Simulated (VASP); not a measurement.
Level of theory: PBEsol GGA, VASP's PBE PAW potentials (set 64) (plane waves; VASP).

VASP input:

### KPOINTS
```
Regular mesh
0
gamma
7 7 7
```

File POSCAR:
```
PbTe
1.0
  0.0000000000   3.2170932149   3.2170932149
  3.2170932149   0.0000000000   3.2170932149
  3.2170932149   3.2170932149   0.0000000000
Pb Te
1 1
Cartesian
  0.0000000000   0.0000000000   0.0000000000
  3.2170932149   3.2170932149   3.2170932149
```

### INCAR
```
SYSTEM  =  PbTe
PREC  =  Accurate; ENCUT  =  400; LREAL  =  .FALSE.
LASPH  =  .TRUE.
EDIFF  =  1E-6; NELM  =  100; ALGO  =  Normal
LMAXMIX  =  4
ISMEAR  =  0; SIGMA  =  0.05
GGA  =  PS
IBRION  =  2; NSW  =  60; ISIF  =  3
EDIFFG  =  -0.01
LWAVE  =  .FALSE.; LCHARG  =  .FALSE.
```

POTCAR, in this order: Pb_d Te (PBE.64 set). Program: vasp_std.

The run wrote:

File OSZICAR:
```
       N       E                     dE             d eps       ncg     rms          rms(c)
DAV:   1     0.138877713344E+03    0.13888E+03   -0.81457E+03   560   0.113E+03
DAV:   2     0.214444482154E+00   -0.13866E+03   -0.13658E+03   632   0.312E+02
DAV:   3    -0.816150363433E+01   -0.83759E+01   -0.82898E+01   716   0.846E+01
DAV:   4    -0.836904674042E+01   -0.20754E+00   -0.20750E+00   716   0.169E+01
DAV:   5    -0.837527309093E+01   -0.62264E-02   -0.62263E-02   708   0.230E+00    0.347E+00
DAV:   6    -0.826593509532E+01    0.10934E+00   -0.25648E-01   778   0.445E+00    0.216E+00
DAV:   7    -0.826032817393E+01    0.56069E-02   -0.74478E-02   684   0.171E+00    0.891E-01
DAV:   8    -0.826057583338E+01   -0.24766E-03   -0.84633E-03   686   0.109E+00    0.131E-01
DAV:   9    -0.826052452985E+01    0.51304E-04   -0.10269E-03   820   0.370E-01    0.434E-02
DAV:  10    -0.826052528801E+01   -0.75815E-06   -0.91795E-05   670   0.981E-02    0.215E-02
DAV:  11    -0.826052733348E+01   -0.20455E-05   -0.23160E-05   682   0.403E-02    0.137E-02
DAV:  12    -0.826052721955E+01    0.11392E-06   -0.13438E-06   482   0.912E-03
   1 F= -.82605272E+01 E0= -.82605272E+01  d E =-.826053E+01
       N       E                     dE             d eps       ncg     rms          rms(c)
DAV:   1    -0.826313831583E+01   -0.26110E-02   -0.81012E-02   686   0.517E+00    0.269E-01
DAV:   2    -0.826098882776E+01    0.21495E-02   -0.43997E-03   692   0.123E+00    0.990E-02
DAV:   3    -0.826061095530E+01    0.37787E-03   -0.16212E-03   686   0.681E-01    0.195E-02
DAV:   4    -0.826061071681E+01    0.23849E-06   -0.26046E-05   572   0.524E-02    0.155E-02
DAV:   5    -0.826060869649E+01    0.20203E-05   -0.69651E-06   616   0.275E-02    0.429E-03
DAV:   6    -0.826060851584E+01    0.18066E-06   -0.60917E-07   298   0.145E-02
   2 F= -.82606085E+01 E0= -.82606085E+01  d E =-.812963E-04
```

OUTCAR:
```
------------------------ aborting loop because EDIFF is reached ----------------------------------------
  FORCE on cell =-STRESS in cart. coord.  units (eV):
  Direction    XX          YY          ZZ          XY          YZ          ZX
  --------------------------------------------------------------------------------------
  Total       -0.0140684     -0.0140684     -0.0140684      0.0000000     -0.0000000      0.0000000
  in kB       -0.3372233     -0.3372233     -0.3372233      0.0000000     -0.0000000      0.0000000
  external PRESSURE =      -0.3372233 kB  Pullay stress =       0.0000000 kB
  volume of cell :       66.84
      direct lattice vectors                 reciprocal lattice vectors
    -0.000000000  3.221091698  3.221091698    -0.155226876  0.155226876  0.155226876
     3.221091698  0.000000000  3.221091698     0.155226876 -0.155226876  0.155226876
     3.221091698  3.221091698 -0.000000000     0.155226876  0.155226876 -0.155226876
  FREE ENERGIE OF THE ION-ELECTRON SYSTEM (eV)
  ---------------------------------------------------
  free  energy   TOTEN  =        -8.2606085158 eV

  energy  without entropy=       -8.2606085158  energy(sigma->0) =       -8.26060852

 reached required accuracy - stopping structural energy minimisation
```
(Selected blocks of OUTCAR.)

CONTCAR:
```
PbTe
   1.00000000000000
    -0.0000000000000000    3.2210916979696456    3.2210916979696456
     3.2210916979696456    0.0000000000000000    3.2210916979696456
     3.2210916979696456    3.2210916979696456   -0.0000000000000000
  Pb              Te
     1     1
Direct
     1.0000000000000000    0.0000000000000000    0.0000000000000000
     0.5000000000000000    0.5000000000000000    0.5000000000000000
```

**OUTCAR**
```
 val. band max:        5.4664758203   @ k =   0.4286   0.0000   0.0000

 cond. band min:       6.4101587859   @ k =   0.4286   0.0000   0.0000


 Fermi energy:         5.6807456582

 k-point     1 :       0.0000    0.0000    0.0000
  band No.  band energies     occupation
      1     -11.0634      2.00000
      2     -11.0634      2.00000
      3     -11.0516      2.00000
      4     -11.0516      2.00000
      5     -11.0516      2.00000
      6      -6.5328      2.00000
      7      -0.0124      2.00000
      8       4.2092      2.00000
      9       4.2092      2.00000
     10       4.2092      2.00000
     11       9.6470      0.00000
     12       9.6470      0.00000
     13       9.6470      0.00000
     14      11.3158      0.00000

 k-point     2 :       0.1429    0.0000    0.0000
  band No.  band energies     occupation
      1     -11.0658      2.00000
      2     -11.0658      2.00000
      3     -11.0510      2.00000
      4     -11.0486      2.00000
      5     -11.0486      2.00000
      6      -6.3557      2.00000
      7      -0.5834      2.00000
      8       4.2619      2.00000
      9       4.2619      2.00000
     10       4.5213      2.00000
     11       8.6707      0.00000
     12       8.8963      0.00000
     13       8.8963      0.00000
     14      11.1235      0.00000

 k-point     3 :       0.2857    0.0000    0.0000
  band No.  band energies     occupation
      1     -11.0726      2.00000
      2     -11.0726      2.00000
      3     -11.0501      2.00000
      4     -11.0408      2.00000
      5     -11.0408      2.00000
      6      -5.8540      2.00000
      7      -1.7782      2.00000
      8       4.4253      2.00000
      9       4.4253      2.00000
     10       5.0334      2.00000
     11       7.3432      0.00000
     12       7.7227      0.00000
     13       7.7227      0.00000
     14      11.6766      0.00000

 k-point     4 :       0.4286    0.0000    0.0000
  band No.  band energies     occupation
...
```

Spin-orbit coupling is left out, though it shifts the bands of the heavy elements here. The band edges printed are those on the mesh: PbTe's lie at L (0.5 0 0), which this odd Γ-centred mesh misses, so the gap read from them is too wide for this level.

The structure was generated: PbTe was put into the rock salt type (Fm-3m), its known phase at ambient conditions. This run relaxes it. Symmetry was kept, so distortions that lower it aren't found. The start is the result of an earlier pass.
